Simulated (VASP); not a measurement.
```
CELL_PARAMETERS angstrom
      0.00000     2.94588     2.90973
      2.98961     0.00000     2.90973
      2.98961     2.94588     0.00000
ATOMIC_POSITIONS crystal
  Al 0.25000 0.25000 0.25000
  Al 0.75000 0.75000 0.75000
  Pt 0.98473 0.01527 0.01527
```

The base run (VASP): PBE GGA, plane waves, VASP's PBE PAW potentials (set 64). Settings: 400 eV cut-off, 8×8×8 Γ-centred mesh, first-order Methfessel-Paxton smearing of 0.10 eV, potentials Al Pt.

The base run took about 20 core-seconds. Costs are core time on shared hosts, one run each; read them as rough ratios.

Pressures at a finite cut-off hold a Pulay part. The rows at 400, 520 and 800 eV with the base run's potentials show how far the pressure moves with the cut-off.

```tsv
setting	cost over the base run	electronic steps	bands	pressure (GPa)
base run	reference	13	12	3.73
ENCUT = 520	within a factor of 2	13	12	3.73
ENCUT = 520, POTCAR Al_GW Pt (PBE.64 set)	within a factor of 2	13	12	3.62
ENCUT = 520, POTCAR Al Pt_pv (PBE.64 set)	within a factor of 2	12	15	3.83
ENCUT = 800	about 3 times	13	12	3.77
ENCUT = 800, POTCAR Al_sv_GW Pt (PBE.64 set)	[?]	[?]	[?]	[?]
```

Problem. Complete the blanks.

Solution. 
- ENCUT = 800, POTCAR Al_sv_GW Pt (PBE.64 set), cost over the base run: about 10 times
- ENCUT = 800, POTCAR Al_sv_GW Pt (PBE.64 set), electronic steps: 25
- ENCUT = 800, POTCAR Al_sv_GW Pt (PBE.64 set), bands: 20
- ENCUT = 800, POTCAR Al_sv_GW Pt (PBE.64 set), pressure (GPa): 3.60

Left out are runs that failed, have no time on record or changed the cell.

The compound is PtAl2 in the fluorite structure. The cell was not relaxed at this level, it is distorted from the ideal structure.
